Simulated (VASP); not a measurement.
Output of a VASP run:

File OSZICAR:
```
...
   1 F= -.42615352E+02 E0= -.42616623E+02  d E =-.426154E+02
       N       E                     dE             d eps       ncg     rms          rms(c)
DAV:   1    -0.426245067612E+02   -0.91566E-02   -0.73031E-02   925   0.132E+00    0.974E-02
DAV:   2    -0.426245149978E+02   -0.82366E-05   -0.42664E-03  1056   0.352E-01    0.423E-02
DAV:   3    -0.426245076651E+02    0.73326E-05   -0.35654E-04  1385   0.949E-02    0.391E-02
DAV:   4    -0.426245057479E+02    0.19172E-05   -0.23182E-05   867   0.271E-02
   2 F= -.42624506E+02 E0= -.42625751E+02  d E =-.915338E-02
       N       E                     dE             d eps       ncg     rms          rms(c)
DAV:   1    -0.426350356943E+02   -0.10528E-01   -0.55305E-01   917   0.363E+00    0.266E-01
DAV:   2    -0.426351411006E+02   -0.10541E-03   -0.31891E-02  1055   0.966E-01    0.119E-01
DAV:   3    -0.426350880874E+02    0.53013E-04   -0.26871E-03  1426   0.260E-01    0.109E-01
DAV:   4    -0.426350761941E+02    0.11893E-04   -0.20705E-04  1301   0.740E-02    0.874E-02
DAV:   5    -0.426350565351E+02    0.19659E-04   -0.90617E-05  1148   0.396E-02    0.221E-02
DAV:   6    -0.426350567457E+02   -0.21059E-06   -0.33418E-05   885   0.255E-02
   3 F= -.42635057E+02 E0= -.42636246E+02  d E =-.197044E-01
       N       E                     dE             d eps       ncg     rms          rms(c)
DAV:   1    -0.426405879015E+02   -0.55314E-02   -0.59938E-02   903   0.133E+00    0.800E-02
DAV:   2    -0.426406820080E+02   -0.94107E-04   -0.23551E-03  1213   0.266E-01    0.402E-02
DAV:   3    -0.426406865935E+02   -0.45855E-05   -0.18780E-04  1307   0.738E-02    0.281E-02
DAV:   4    -0.426406870502E+02   -0.45666E-06   -0.13901E-05   660   0.233E-02
   4 F= -.42640687E+02 E0= -.42641723E+02  d E =-.563030E-02
       N       E                     dE             d eps       ncg     rms          rms(c)
DAV:   1    -0.426478399813E+02   -0.71534E-02   -0.53893E-01   902   0.398E+00    0.245E-01
DAV:   2    -0.426486718305E+02   -0.83185E-03   -0.20948E-02  1173   0.796E-01    0.110E-01
DAV:   3    -0.426487029358E+02   -0.31105E-04   -0.19687E-03  1327   0.235E-01    0.806E-02
DAV:   4    -0.426487142739E+02   -0.11338E-04   -0.20020E-04  1373   0.720E-02    0.757E-02
DAV:   5    -0.426487202901E+02   -0.60163E-05   -0.49693E-05  1067   0.346E-02
   5 F= -.42648720E+02 E0= -.42649270E+02  d E =-.136635E-01
       N       E                     dE             d eps       ncg     rms          rms(c)
DAV:   1    -0.426487956779E+02   -0.81404E-04   -0.66477E-03   911   0.440E-01    0.351E-02
DAV:   2    -0.426488058133E+02   -0.10135E-04   -0.28151E-04  1186   0.915E-02    0.133E-02
DAV:   3    -0.426488074157E+02   -0.16024E-05   -0.20107E-05   830   0.270E-02    0.756E-03
DAV:   4    -0.426488089196E+02   -0.15039E-05   -0.52269E-06   584   0.160E-02
   6 F= -.42648809E+02 E0= -.42649306E+02  d E =-.137522E-01
       N       E                     dE             d eps       ncg     rms          rms(c)
DAV:   1    -0.426509162092E+02   -0.21088E-02   -0.78879E-02   919   0.140E+00    0.863E-02
DAV:   2    -0.426509604484E+02   -0.44239E-04   -0.37275E-03  1263   0.314E-01    0.401E-02
DAV:   3    -0.426509424129E+02    0.18036E-04   -0.26223E-04  1359   0.823E-02    0.327E-02
DAV:   4    -0.426509409342E+02    0.14787E-05   -0.23725E-05   812   0.256E-02
   7 F= -.42650941E+02 E0= -.42651436E+02  d E =-.213201E-02
```

File OUTCAR:
```
------------------------ aborting loop because EDIFF is reached ----------------------------------------
  FORCE on cell =-STRESS in cart. coord.  units (eV):
  Direction    XX          YY          ZZ          XY          YZ          ZX
  --------------------------------------------------------------------------------------
  Total       -1.7268334     -5.1940187     -0.0883692      0.0000000      0.0000000      0.0485060
  in kB       -5.5851748    -16.7992482     -0.2858164      0.0000000      0.0000000      0.1568853
  external PRESSURE =      -7.5567465 kB  Pullay stress =       0.0000000 kB
  volume of cell :      495.36
      direct lattice vectors                 reciprocal lattice vectors
     6.990152965  0.000000000  0.000000000     0.143058386  0.000000000  0.000000000
     0.000000000  2.853717442  0.000000000     0.000000000  0.350420117  0.000000000
     0.000000000  0.000000000 24.832851916     0.000000000  0.000000000  0.040269237
 POSITION                                       TOTAL-FORCE (eV/Angst)
 -----------------------------------------------------------------------------------
      4.68807      0.71343      7.88674        -0.009628     -0.000000     -0.006828
      6.95489      2.14029      8.71913         0.007898     -0.000000      0.010207
      2.32753      0.71343      9.41563         0.001455     -0.000000     -0.000763
      4.64788      2.14029     10.36575         0.008070     -0.000000      0.013656
      6.97496      0.71343     11.17334        -0.022749     -0.000000     -0.001951
      2.33261      2.14029     11.97122        -0.004531     -0.000000     -0.019053
      4.65755      0.71343     12.86163         0.004531     -0.000000      0.019053
      0.01519      2.14029     13.65951         0.022749      0.000000      0.001951
      2.34228      0.71343     14.46711        -0.008070     -0.000000     -0.013656
      4.66263      2.14029     15.41722        -0.001455     -0.000000      0.000763
      0.03526      0.71343     16.11372        -0.007898      0.000000     -0.010207
      2.30209      2.14029     16.94612         0.009628     -0.000000      0.006828
 -----------------------------------------------------------------------------------
    total drift:                               -0.000000      0.000000     -0.000000
  FREE ENERGIE OF THE ION-ELECTRON SYSTEM (eV)
  ---------------------------------------------------
  free  energy   TOTEN  =       -42.6509409342 eV

  energy  without entropy=      -42.6524267371  energy(sigma->0) =      -42.65143620

 reached required accuracy - stopping structural energy minimisation
```
(Selected blocks of OUTCAR.)

File POSCAR:
```
Al(211) slab
1
    6.9901529648    -0.0000000000    -0.0000000000
   -0.0000000000     2.8537174425     0.0000000000
    0.0000000000     0.0000000000    24.8328519161
Al
12
Direct
  0.6666670000   0.2500000000   0.3175450000
  1.0000000000   0.7500000000   0.3507180000
  0.3333330000   0.2500000000   0.3838920000
  0.6666670000   0.7500000000   0.4170660000
  0.0000000000   0.2500000000   0.4502390000
  0.3333330000   0.7500000000   0.4834130000
  0.6666670000   0.2500000000   0.5165870000
  0.0000000000   0.7500000000   0.5497610000
  0.3333330000   0.2500000000   0.5829340000
  0.6666670000   0.7500000000   0.6161080000
  0.0000000000   0.2500000000   0.6492820000
  0.3333330000   0.7500000000   0.6824550000
```

Question: Write an INCAR and KPOINTS that could have produced this output.

Answer: Several could match; the one computed here: the input of the run itself, PBE GGA, plane waves, VASP's PBE PAW potentials (set 64).

### INCAR
```
IDIPOL  =  3
NELM  =  100   # most electronic steps
EDIFF  =  1E-5
NELMIN  =  4
ISMEAR  =  1   # Methfessel-Paxton
SYSTEM  =  Al(211) slab
LDIPOL  =  .True.
PREC  =  Normal
LCHARG  =  .False.
EDIFFG  =  -0.03   # ionic stop
SIGMA  =  0.1
GGA  =  PE
DIPOL  =  0.5 0.5 0.5
LREAL  =  .False.
LWAVE  =  .True.
ALGO  =  Normal
NSW  =  50   # most ionic steps
ISIF  =  2
LASPH  =  .True.   # aspherical one-centre terms
ENCUT  =  400   # plane-wave cut-off (eV)
IBRION  =  2
```

### KPOINTS
```
Automatic
0
G
4 10 1
0 0 0
```

POTCAR, in this order: Al (PBE.64 set). Program: vasp_std.

The cell is a thin slab with vacuum, built from Al (fcc): (211) face.
